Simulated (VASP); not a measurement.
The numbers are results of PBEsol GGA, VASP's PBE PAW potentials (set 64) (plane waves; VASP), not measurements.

A VASP calculation is set up with these files.

### INCAR
```
LCHARG = .FALSE.
ISPIN = 2   ! spin-polarised
ISMEAR = 0   ! Gaussian
ALGO = Normal
SYSTEM = Ho
LORBIT = 11   ! lm-projected
SIGMA = 0.136
LWAVE = .FALSE.
NELM = 100
LASPH = .TRUE.
EDIFF = 1E-6
LREAL = .FALSE.   ! projection in real space or not
LMAXMIX = 6   ! l cut-off of mixed one-centre charges
GGA = PS
PREC = Accurate
ISIF = 2   ! forces and stress, cell fixed
ENCUT = 300
```

POSCAR:
```
Ho
1
    3.6150800000     0.0000000000     0.0000000000
   -1.8075400000     3.1307510000     0.0000000000
    0.0000000000     0.0000000000    22.3138000000
Ho
4
Direct
  0.3278470000   0.6491890000   0.4421620000
  0.6603200000   0.3331690000   0.3118310000
  0.3397750000   0.6747840000   0.6854890000
  0.6720580000   0.3428580000   0.5605180000
```

**KPOINTS**
```
K-points
0
G
  5 5 1
```

POTCAR, in this order: Ho (PBE.64 set). Program: vasp_std. The INCAR's line for the spin-polarised start is left out here.

The resulting files:

OUTCAR:
```
 ion  position               nearest neighbor table
   1  0.328  0.649  0.442-   4 3.34   4 3.35   4 3.42   2 3.55   2 3.58   2 3.61
   2  0.660  0.333  0.312-   1 3.55   1 3.58   1 3.61
   3  0.340  0.675  0.685-   4 3.48   4 3.49   4 3.49
   4  0.672  0.343  0.561-   1 3.34   1 3.35   1 3.42   3 3.48   3 3.49   3 3.49
  LATTYP: Found a hexagonal cell.
 ALAT       =     3.6150800000
 C/A-ratio  =     6.1724221871
 Subroutine PRICEL returns:
 Original cell was already a primitive cell.
 Subroutine GETGRP returns: Found  1 space group operations
The static configuration has the point symmetry C_1 .
The dynamic configuration has the point symmetry C_1 .
The overall configuration has the point symmetry C_1 .
 Subroutine INISYM returns: Found  1 space group operations
 Subroutine IBZKPT returns following result:
 Found     13 irreducible k-points:

 Following reciprocal coordinates:
            Coordinates               Weight
  0.000000  0.000000  0.000000      1.000000
  0.200000 -0.000000  0.000000      2.000000
  0.000000  0.200000  0.000000      2.000000
 -0.200000  0.200000  0.000000      2.000000
  0.400000 -0.000000  0.000000      2.000000
  0.000000  0.400000  0.000000      2.000000
 -0.400000  0.400000  0.000000      2.000000
  0.200000  0.200000  0.000000      2.000000
 -0.200000  0.400000  0.000000      2.000000
 -0.400000  0.200000  0.000000      2.000000
  0.400000  0.200000  0.000000      2.000000
 -0.200000 -0.400000  0.000000      2.000000
  0.400000  0.400000  0.000000      2.000000
   k-points           NKPTS =     13   k-points in BZ     NKDIM =     13   number of bands    NBANDS=     58
   number of dos      NEDOS =    301   number of ions     NIONS =      4
   total plane-waves  NPLWV =  50400
   dimension x,y,z NGX =    20 NGY =   20 NGZ =  126
   dimension x,y,z NGXF=    40 NGYF=   40 NGZF=  252
   ions per type =               4
   PREC   = accura    normal or accurate (medium, high low for compatibility)
   ISTART =      0    job   : 0-new  1-cont  2-samecut
   ICHARG =      2    charge: 1-file 2-atom 10-const
   ISPIN  =      2    spin polarized calculation?
   LNONCOLLINEAR =      F non collinear calculations
   LSORBIT =      F    spin-orbit coupling
   INIWAV =      1    electr: 0-lowe 1-rand  2-diag
   ENCUT  =  300.0 eV  22.05 Ry    4.70 a.u.   5.11  5.11 31.51*2*pi/ulx,y,z
   NELM   =    100;   NELMIN=  2; NELMDL= -5     # of ELM steps
   EDIFF  = 0.1E-05   stopping-criterion for ELM
   LREAL  =      F    real-space projection
   NLSPLINE    = F    spline interpolate recip. space projectors
   LMAXMIX     =    6 max onsite mixed and CHGCAR
   VOSKOWN=      0    Vosko Wilk Nusair interpolation
   EDIFFG = 0.1E-04   stopping-criterion for IOM
   NSW    =      0    number of steps for IOM
   NBLOCK =      1;   KBLOCK =      1    inner block; outer block
   IBRION =     -1    ionic relax: 0-MD 1-quasi-New 2-CG
   NFREE  =      0    steps in history (QN), initial steepest desc. (CG)
   ISIF   =      2    stress and relaxation
   ISYM   =      2    0-nonsym 1-usesym 2-fastsym
   TEIN   =    0.0    initial temperature
   TEBEG  =    0.0;   TEEND  =   0.0 temperature during run
   SMASS  =  -3.00    Nose mass-parameter (am)
   PSTRESS=    0.0 pullay stress
   NELECT =      84.0000    total number of electrons
   EFERMI =   0.00;   METHOD = LEGACY
   ISMEAR =     0;   SIGMA  =   0.14  broadening in eV -4-tet -1-fermi 0-gaus
   IALGO  =     38    algorithm
   LDIAG  =      T    sub-space diagonalisation (order eigenvalues)
   IMIX   =      4    mixing-type and parameters
     AMIX     =   0.40;   BMIX     =  1.00
     AMIX_MAG =   1.60;   BMIX_MAG =  1.00
     AMIN     =   0.10
   GGA     = PS    functional components
   VOSKOWN =     0    Vosko Wilk Nusair interpolation
...
```

**OSZICAR**
```
...
DAV:  12    -0.137874277991E+03   -0.24584E+02   -0.79134E+01  5408   0.185E+01    0.642E+02
DAV:  13    -0.185433402279E+03   -0.47559E+02   -0.17754E+02  4318   0.294E+01    0.546E+02
DAV:  14    -0.141700449408E+03    0.43733E+02   -0.12988E+01  4784   0.102E+01    0.442E+02
DAV:  15    -0.161492595159E+03   -0.19792E+02   -0.96247E+01  3966   0.244E+01    0.397E+02
DAV:  16    -0.182755315816E+03   -0.21263E+02   -0.74358E+00  5542   0.126E+01    0.264E+02
DAV:  17    -0.162462071497E+03    0.20293E+02   -0.19935E+00  4382   0.972E+00    0.252E+02
DAV:  18    -0.117685657087E+03    0.44776E+02   -0.12761E+02  4304   0.394E+01    0.341E+02
DAV:  19    -0.139422438633E+03   -0.21737E+02   -0.14441E+01  5302   0.138E+01    0.324E+02
DAV:  20    -0.141075705299E+03   -0.16533E+01   -0.66071E+00  5398   0.752E+00    0.179E+02
DAV:  21    -0.576778972757E+02    0.83398E+02   -0.42003E+01  4184   0.162E+01    0.258E+02
DAV:  22    -0.611315134997E+02   -0.34536E+01   -0.12127E+01  4992   0.983E+00    0.125E+02
DAV:  23    -0.730313439590E+02   -0.11900E+02   -0.13767E+01  4606   0.173E+01    0.138E+02
DAV:  24    -0.625171167588E+02    0.10514E+02   -0.94928E+00  4304   0.185E+01    0.147E+02
DAV:  25    -0.485975957440E+02    0.13920E+02   -0.44226E+00  4000   0.131E+01    0.155E+02
DAV:  26    -0.449327481227E+02    0.36648E+01   -0.81571E-01  4864   0.702E+00    0.148E+02
DAV:  27    -0.454494108128E+02   -0.51666E+00   -0.28966E-01  4936   0.236E+00    0.145E+02
DAV:  28    -0.456723570365E+02   -0.22295E+00   -0.75774E-02  5120   0.854E-01    0.148E+02
DAV:  29    -0.459973051864E+02   -0.32495E+00   -0.32616E-02  4624   0.109E+00    0.149E+02
DAV:  30    -0.461754106499E+02   -0.17811E+00   -0.13771E-01  4592   0.899E-01    0.150E+02
DAV:  31    -0.469294514141E+02   -0.75404E+00   -0.70822E-02  3870   0.144E+00    0.153E+02
DAV:  32    -0.447565893643E+02    0.21729E+01   -0.60379E-01  3684   0.456E+00    0.149E+02
DAV:  33    -0.449384043737E+02   -0.18182E+00   -0.64843E-02  4280   0.197E+00    0.150E+02
DAV:  34    -0.442721519730E+02    0.66625E+00   -0.24407E-01  3574   0.578E+00    0.151E+02
DAV:  35    -0.441977485009E+02    0.74403E-01   -0.32918E-02  4228   0.117E+00    0.153E+02
DAV:  36    -0.437520681483E+02    0.44568E+00   -0.14134E-02  4576   0.132E+00    0.153E+02
DAV:  37    -0.435814407616E+02    0.17063E+00   -0.73686E-03  5528   0.495E-01    0.153E+02
DAV:  38    -0.439030918788E+02   -0.32165E+00   -0.78801E-02  4052   0.136E+00    0.155E+02
DAV:  39    -0.439509663104E+02   -0.47874E-01   -0.28750E-02  3478   0.100E+00    0.155E+02
DAV:  40    -0.435235588975E+02    0.42741E+00   -0.25695E-01  4050   0.224E+00    0.153E+02
DAV:  41    -0.438783329259E+02   -0.35477E+00   -0.70908E-02  3796   0.189E+00    0.154E+02
DAV:  42    -0.436044248716E+02    0.27391E+00   -0.42297E-01  3740   0.358E+00    0.153E+02
DAV:  43    -0.436971542518E+02   -0.92729E-01   -0.79853E-03  4064   0.445E-01    0.153E+02
DAV:  44    -0.435982962209E+02    0.98858E-01   -0.39818E-02  4062   0.106E+00    0.152E+02
DAV:  45    -0.435981163147E+02    0.17991E-03   -0.33671E-02  3628   0.159E+00    0.154E+02
DAV:  46    -0.425113815196E+02    0.10867E+01   -0.18072E-01  3830   0.380E+00    0.155E+02
DAV:  47    -0.383124015932E+02    0.41990E+01   -0.12638E+00  3734   0.745E+00    0.151E+02
DAV:  48    -0.331546313649E+02    0.51578E+01   -0.18327E+00  4168   0.818E+00    0.145E+02
DAV:  49    -0.321320425674E+02    0.10226E+01   -0.16676E-01  4720   0.419E+00    0.144E+02
DAV:  50    -0.290171064340E+02    0.31149E+01   -0.72277E-01  4128   0.663E+00    0.141E+02
DAV:  51    -0.261768083048E+03   -0.23275E+03   -0.22114E+03  4400   0.289E+02    0.253E+02
DAV:  52    -0.298418319638E+02    0.23193E+03   -0.19045E+02  5142   0.109E+02    0.308E+02
DAV:  53    -0.158426124452E+02    0.13999E+02   -0.68075E+01  5606   0.875E+01    0.503E+02
DAV:  54    -0.176768608975E+02   -0.18342E+01   -0.89314E+01  5454   0.433E+01    0.209E+02
DAV:  55    -0.200645142940E+02   -0.23877E+01   -0.10174E+02  5112   0.621E+01    0.287E+02
DAV:  56     0.124055878695E+02    0.32470E+02   -0.27297E+01  5486   0.539E+01    0.138E+02
DAV:  57     0.548349482170E+01   -0.69221E+01   -0.27296E+01  5072   0.736E+01    0.182E+02
DAV:  58     0.145040065579E+02    0.90205E+01   -0.23534E+01  5374   0.404E+01    0.133E+02
DAV:  59     0.181249844653E+02    0.36210E+01   -0.47049E+00  5632   0.235E+01    0.128E+02
DAV:  60     0.175311265102E+02   -0.59386E+00   -0.32826E+00  5814   0.846E+00    0.129E+02
DAV:  61     0.187450412912E+02    0.12139E+01   -0.10309E+01  4688   0.489E+01    0.148E+02
DAV:  62     0.216239603652E+02    0.28789E+01   -0.33582E+00  5440   0.133E+01    0.145E+02
DAV:  63     0.211910533960E+02   -0.43291E+00   -0.12827E+00  5824   0.744E+00    0.149E+02
DAV:  64     0.207772793583E+02   -0.41377E+00   -0.91122E-01  5192   0.900E+00    0.148E+02
DAV:  65     0.214950769662E+02    0.71780E+00   -0.56087E+00  4528   0.242E+01    0.155E+02
DAV:  66     0.141785672848E+02   -0.73165E+01   -0.14929E+02  4242   0.966E+01    0.195E+02
DAV:  67     0.264291603897E+02    0.12251E+02   -0.21099E+01  4844   0.695E+01    0.145E+02
DAV:  68     0.297409295946E+02    0.33118E+01   -0.16169E+01  5540   0.368E+01    0.162E+02
DAV:  69     0.328145426908E+02    0.30736E+01   -0.10769E+01  5342   0.385E+01    0.134E+02
DAV:  70     0.435682235519E+02    0.10754E+02   -0.92044E+00  4942   0.406E+01    0.155E+02
DAV:  71     0.504654622175E+02    0.68972E+01   -0.42471E+01  4732   0.906E+01    0.158E+02
DAV:  72     0.553169871777E+02    0.48515E+01   -0.46532E+01  4930   0.885E+01    0.155E+02
DAV:  73     0.586101288509E+02    0.32931E+01   -0.10998E+01  5062   0.471E+01    0.168E+02
DAV:  74     0.722364701904E+02    0.13626E+02   -0.34345E+00  5624   0.246E+01    0.177E+02
DAV:  75     0.667222843782E+02   -0.55142E+01   -0.20218E+00  5854   0.892E+00    0.181E+02
DAV:  76     0.453621101223E+02   -0.21360E+02   -0.69887E+01  4592   0.110E+02    0.272E+02
DAV:  77     0.447020228911E+02   -0.66009E+00   -0.21006E+01  5484   0.186E+01    0.180E+02
DAV:  78     0.568522432397E+02    0.12150E+02   -0.74964E+00  5246   0.352E+01    0.140E+02
DAV:  79     0.815219995145E+02    0.24670E+02   -0.22455E+01  4672   0.787E+01    0.144E+02
DAV:  80     0.100180754423E+03    0.18659E+02   -0.21392E+01  5190   0.436E+01    0.159E+02
DAV:  81    -0.273807297159E+02   -0.12756E+03   -0.13286E+02  4630   0.130E+02    0.361E+02
DAV:  82    -0.330366720999E+02   -0.56559E+01   -0.25710E+01  5140   0.274E+01    0.189E+02
DAV:  83    -0.129801395751E+02    0.20057E+02   -0.77601E+01  4958   0.951E+01    0.122E+02
DAV:  84    -0.141450315344E+02   -0.11649E+01   -0.14771E+01  4920   0.428E+01    0.849E+01
DAV:  85    -0.157401146764E+02   -0.15951E+01   -0.11189E+01  4840   0.449E+01    0.806E+01
DAV:  86    -0.209748155274E+02   -0.52347E+01   -0.36498E+01  4474   0.726E+01    0.984E+01
DAV:  87    -0.103410244067E+02    0.10634E+02   -0.19243E+01  4236   0.390E+01    0.661E+01
DAV:  88    -0.131179176718E+02   -0.27769E+01   -0.13794E+01  4542   0.450E+01    0.756E+01
DAV:  89    -0.139041443975E+02   -0.78623E+00   -0.51233E+00  4378   0.310E+01    0.641E+01
DAV:  90    -0.152198196628E+02   -0.13157E+01   -0.16286E+00  4584   0.150E+01    0.586E+01
DAV:  91    -0.174373459333E+02   -0.22175E+01   -0.17902E+00  4520   0.308E+01    0.607E+01
DAV:  92    -0.202683518656E+02   -0.28310E+01   -0.46840E+00  4464   0.272E+01    0.608E+01
DAV:  93    -0.205727327516E+02   -0.30438E+00   -0.40919E+00  4660   0.178E+01    0.570E+01
DAV:  94    -0.216808039835E+02   -0.11081E+01   -0.18603E+00  4676   0.170E+01    0.570E+01
DAV:  95    -0.228709609933E+02   -0.11902E+01   -0.38692E+00  4198   0.233E+01    0.562E+01
DAV:  96    -0.235518783623E+02   -0.68092E+00   -0.12576E+01  4256   0.287E+01    0.736E+01
DAV:  97    -0.203398391306E+02    0.32120E+01   -0.64900E+00  4630   0.292E+01    0.629E+01
DAV:  98    -0.184841685334E+02    0.18557E+01   -0.50186E+00  4370   0.265E+01    0.487E+01
DAV:  99    -0.187996518122E+02   -0.31548E+00   -0.25168E+00  4510   0.184E+01    0.415E+01
DAV: 100    -0.195231588536E+02   -0.72351E+00   -0.27441E+00  4598   0.201E+01
   1 F= -.19523159E+02 E0= -.19400469E+02  d E =-.245381E+00  mag=    11.0527
```

**OUTCAR**
```
------------------------ aborting loop EDIFF was not reached (unconverged)  ----------------------------
  FORCE on cell =-STRESS in cart. coord.  units (eV):
  Direction    XX          YY          ZZ          XY          YZ          ZX
  --------------------------------------------------------------------------------------
  Total        2.3062667      7.5512573     -2.2974304     -2.0316275      0.8261166      0.9248658
  in kB       14.6312065     47.9059961    -14.5751477    -12.8888654      5.2409733      5.8674490
  external PRESSURE =      15.9873516 kB  Pullay stress =       0.0000000 kB
  volume of cell :      252.55
      direct lattice vectors                 reciprocal lattice vectors
     3.615080000  0.000000000  0.000000000     0.276619051  0.159706090  0.000000000
    -1.807540000  3.130751000  0.000000000     0.000000000  0.319412179  0.000000000
     0.000000000  0.000000000 22.313800000     0.000000000  0.000000000  0.044815316
 POSITION                                       TOTAL-FORCE (eV/Angst)
 -----------------------------------------------------------------------------------
      0.01176      2.03245      9.86631         0.002935      0.070995     -0.312004
      1.78489      1.04307      6.95813         0.010843     -0.020443      0.789299
      0.00861      2.11258     15.29586        -0.035613     -0.001692     -0.473883
      1.80981      1.07340     12.50729         0.021835     -0.048860     -0.003412
 -----------------------------------------------------------------------------------
    total drift:                                0.038635     -0.017408      0.508096
  FREE ENERGIE OF THE ION-ELECTRON SYSTEM (eV)
  ---------------------------------------------------
  free  energy   TOTEN  =       -19.5231588536 eV

  energy  without entropy=      -19.2777783500  energy(sigma->0) =      -19.40046860

 total charge

# of ion       s       p       d       f       tot
--------------------------------------------------
    1        2.113   5.682   0.364  10.936  19.094
    2        2.104   5.680   0.297  10.220  18.301
    3        2.117   5.677   0.373  10.596  18.763
    4        2.120   5.699   0.432  10.185  18.436
--------------------------------------------------
tot          8.453  22.738   1.465  41.938  74.594

 magnetization (x)

# of ion       s       p       d       f       tot
--------------------------------------------------
    1        0.006   0.035   0.167   0.476   0.685
    2        0.028  -0.007   0.174   3.556   3.750
    3        0.017  -0.007   0.211   3.209   3.429
    4        0.001   0.053   0.186  -3.526  -3.286
--------------------------------------------------
tot          0.052   0.074   0.738   3.715   4.579
```
(Selected blocks of OUTCAR.)

File stdout:
```
...
DAV:  81    -0.273807297159E+02   -0.12756E+03   -0.13286E+02  4630   0.130E+02    0.361E+02
DAV:  82    -0.330366720999E+02   -0.56559E+01   -0.25710E+01  5140   0.274E+01    0.189E+02
DAV:  83    -0.129801395751E+02    0.20057E+02   -0.77601E+01  4958   0.951E+01    0.122E+02
DAV:  84    -0.141450315344E+02   -0.11649E+01   -0.14771E+01  4920   0.428E+01    0.849E+01
DAV:  85    -0.157401146764E+02   -0.15951E+01   -0.11189E+01  4840   0.449E+01    0.806E+01
DAV:  86    -0.209748155274E+02   -0.52347E+01   -0.36498E+01  4474   0.726E+01    0.984E+01
DAV:  87    -0.103410244067E+02    0.10634E+02   -0.19243E+01  4236   0.390E+01    0.661E+01
DAV:  88    -0.131179176718E+02   -0.27769E+01   -0.13794E+01  4542   0.450E+01    0.756E+01
DAV:  89    -0.139041443975E+02   -0.78623E+00   -0.51233E+00  4378   0.310E+01    0.641E+01
DAV:  90    -0.152198196628E+02   -0.13157E+01   -0.16286E+00  4584   0.150E+01    0.586E+01
DAV:  91    -0.174373459333E+02   -0.22175E+01   -0.17902E+00  4520   0.308E+01    0.607E+01
DAV:  92    -0.202683518656E+02   -0.28310E+01   -0.46840E+00  4464   0.272E+01    0.608E+01
DAV:  93    -0.205727327516E+02   -0.30438E+00   -0.40919E+00  4660   0.178E+01    0.570E+01
DAV:  94    -0.216808039835E+02   -0.11081E+01   -0.18603E+00  4676   0.170E+01    0.570E+01
DAV:  95    -0.228709609933E+02   -0.11902E+01   -0.38692E+00  4198   0.233E+01    0.562E+01
DAV:  96    -0.235518783623E+02   -0.68092E+00   -0.12576E+01  4256   0.287E+01    0.736E+01
DAV:  97    -0.203398391306E+02    0.32120E+01   -0.64900E+00  4630   0.292E+01    0.629E+01
DAV:  98    -0.184841685334E+02    0.18557E+01   -0.50186E+00  4370   0.265E+01    0.487E+01
DAV:  99    -0.187996518122E+02   -0.31548E+00   -0.25168E+00  4510   0.184E+01    0.415E+01
DAV: 100    -0.195231588536E+02   -0.72351E+00   -0.27441E+00  4598   0.201E+01

 -----------------------------------------------------------------------------
|                                                                             |
|           W    W    AA    RRRRR   N    N  II  N    N   GGGG   !!!           |
|           W    W   A  A   R    R  NN   N  II  NN   N  G    G  !!!           |
|           W    W  A    A  R    R  N N  N  II  N N  N  G       !!!           |
|           W WW W  AAAAAA  RRRRR   N  N N  II  N  N N  G  GGG   !            |
|           WW  WW  A    A  R   R   N   NN  II  N   NN  G    G                |
|           W    W  A    A  R    R  N    N  II  N    N   GGGG   !!!           |
|                                                                             |
|     The electronic self-consistency was not achieved in the given           |
|     number of steps (NELM). The forces and other quantities evaluated       |
|     might not be reliable so examine the results carefully. If you find     |
|     spurious results, we suggest increasing NELM, if you were close to      |
|     convergence or switching to a different ALGO or adjusting the           |
|     density mixing parameters otherwise.                                    |
|                                                                             |
 -----------------------------------------------------------------------------

   1 F= -.19523159E+02 E0= -.19400469E+02  d E =-.245381E+00  mag=    11.0527
```

Convergence was not reached: the energy still swings by eV at the last steps, so the printed energy, forces, stress and moments belong to no self-consistent state.

At this cut-off the stress carries a Pulay error, which pulls relaxed volumes low. The cell holds a wide vacuum, so values per volume refer to the whole cell. The run starts with parallel moments of 4 μB on all four atoms; the mixed site moments at the end are not a magnetic order found for holmium.

The cell is a four-layer slab of hcp holmium with vacuum, its atoms displaced slightly from their ideal sites, which leaves no symmetry.
